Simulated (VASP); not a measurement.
All values below come from PBE GGA, VASP's PBE PAW potentials (set 64) (plane waves; VASP).

VASP ran on this input.

### INCAR
```
NSW=40   ! most ionic steps
LREAL=F   ! projection in real space or not
LCHARG=F
ENCUT=480
NELM=100   ! most electronic steps
PSTRESS=300
SIGMA=0.05   ! width (eV)
ISIF=3
ISMEAR=0
LASPH=T
ALGO=Normal
IBRION=2   ! conjugate gradients
PREC=Accurate
LMAXMIX=4   ! l cut-off of mixed one-centre charges
SYSTEM=Mg2Ge
EDIFFG=-0.01
EDIFF=1E-7   ! SCF stop (eV)
LWAVE=F
GGA=PE   ! PBE
```

### POSCAR
```
Mg2Ge
1
    0.0000000000     3.2034967181     3.2034967181
    3.2034967181     0.0000000000     3.2034967181
    3.2034967181     3.2034967181    -0.0000000000
Mg Ge
2 1
Direct
  0.2500000000   0.2500000000   0.2500000000
  0.7500000000   0.7500000000   0.7500000000
  1.0000000000   0.0000000000   0.0000000000
```

File KPOINTS:
```
kpoints
0
gamma
  6 6 6
```

POTCAR, in this order: Mg Ge_d (PBE.64 set). Program: vasp_std.

**Question.** What will the output report for the number of irreducible k-points (NKPTS), number of bands (NBANDS), largest plane-wave count, number of space-group operations, FFT grid (NGX, NGY, NGZ)?

**Answer.** 
```
Quantity                                      Result
--------------------------------------  ------------
number of irreducible k-points (NKPTS)            16
number of bands (NBANDS)                          13
largest plane-wave count                        1588
number of space-group operations                  48
FFT grid (NGX, NGY, NGZ)                32 × 32 × 32
```

The compound is Mg2Ge in the antifluorite structure. This run relaxes it under an external pressure of 30 GPa. Symmetry was kept, so distortions that lower it aren't found. The k-mesh is coarse (spacing up to 0.31 per Å, 2π included), so the relaxed cell and its energy may not be converged in it. The counts above are set at the start and aren't results to converge.
